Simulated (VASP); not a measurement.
Here is the system:

```yaml
crystal:
  lattice:
    - [11.19610, 0.00000, 0.00000]
    - [0.00000, 3.82460, 0.00000]
    - [0.00000, 0.00000, 4.57580]
  atoms:
    - { symbol: Ge, position: [0.12866, 0.25000, 0.11562] }
    - { symbol: Ge, position: [0.87134, 0.75000, 0.88438] }
    - { symbol: Ge, position: [0.37134, 0.75000, 0.61562] }
    - { symbol: Ge, position: [0.62866, 0.25000, 0.38438] }
    - { symbol: Se, position: [0.85066, 0.25000, 0.51365] }
    - { symbol: Se, position: [0.14934, 0.75000, 0.48635] }
    - { symbol: Se, position: [0.64934, 0.75000, 0.01365] }
    - { symbol: Se, position: [0.35066, 0.25000, 0.98635] }
```

Level of theory: r2SCAN meta-GGA, VASP's PBE PAW potentials (set 64) (plane waves; VASP). Settings: 400 eV cut-off, 3×7×6 Γ-centred mesh, tetrahedra with Blöchl corrections, potentials Ge_d Se.

Task: Give the energies of bands 34 to 47 at the high-symmetry points, in eV from the valence-band maximum.

Result: 
```tsv
band	Γ	X	S	Y	Z	U	R	T
34	-3.00	-3.18	-2.42	-2.67	-2.10	-2.32	-3.99	-3.85
35	-2.00	-1.89	-2.42	-2.17	-1.69	-2.11	-3.99	-3.56
36	-1.91	-1.89	-2.42	-2.17	-1.69	-2.11	-3.99	-3.56
37	-1.53	-1.74	-1.57	-1.57	-0.91	-0.69	-1.45	-1.92
38	-1.01	-1.74	-1.57	-1.57	-0.91	-0.69	-1.45	-1.92
39	-0.81	-0.39	-1.57	-1.26	-0.38	-0.43	-1.45	-1.45
40	0.00	-0.39	-1.57	-1.26	-0.38	-0.43	-1.45	-1.45
41	1.10	2.40	1.82	1.43	1.66	1.70	2.96	3.20
42	2.69	2.40	1.82	1.43	1.66	1.70	2.96	3.20
43	2.83	2.67	1.82	1.70	2.35	2.20	2.96	3.38
44	2.93	2.67	1.82	1.70	2.35	2.20	2.96	3.38
45	3.18	3.51	2.53	2.38	2.81	2.96	4.93	5.00
46	3.30	3.51	2.53	2.38	2.81	2.96	4.93	5.00
47	3.78	3.98	2.53	2.77	2.90	3.71	4.93	5.18
```

The gap is direct, 1.10 eV, from the valence maximum at Γ to the conduction minimum at Γ.

The structure comes from a computed database's GeSe entry (Pnma); how it stands against other phases isn't given here. It was relaxed first.
